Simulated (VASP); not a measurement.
**TaBe: single point with PBE**

The system is TaBe.

```xyz
2
Lattice="0.0000 2.1670 2.1670 2.1670 0.0000 2.1670 2.1670 2.1670 0.0000" Properties=species:S:1:pos:R:3 pbc="T T T"
Ta    2.1670    2.1670    2.1670
Be    0.0000    0.0000    0.0000
```

The cell was built by a generator and needn't be a form met in nature.

```json
{
  "Program": "VASP 6.6.1",
  "Task": "single point",
  "Functional": "PBE",
  "Potentials or basis": "VASP PAW PBE potentials, release 64 (Ta_pv, Be)",
  "Cutoff": "520 eV",
  "k mesh": "11 × 11 × 11",
  "Occupations": "fermi-dirac, width 0.05 eV",
  "Spin": "no spin polarisation",
  "Further INCAR settings": "ALGO = Normal; EDIFF = 1e-07; NBANDS = 14"
}
```

* Pressure: 91.9 GPa
* Band gap on the k mesh: none (metal or under the smearing width)

Levels at points of the mesh, in eV from the Fermi level:
```
           k point  band 4  band 5  band 6  band 7  band 8  band 9
(0.00, 0.00, 0.00)   -8.93    0.64    0.64    0.64    2.94    2.94
```

Wall time 5.9 s on 1 thread of Intel(R) Xeon(R) 6975P-C (Granite Rapids) (shared host), peak memory 0.14 GiB.

Caveat: the pressure on the cell as given is tens of GPa. Spin-orbit coupling is left out, which matters for the levels of Ta.
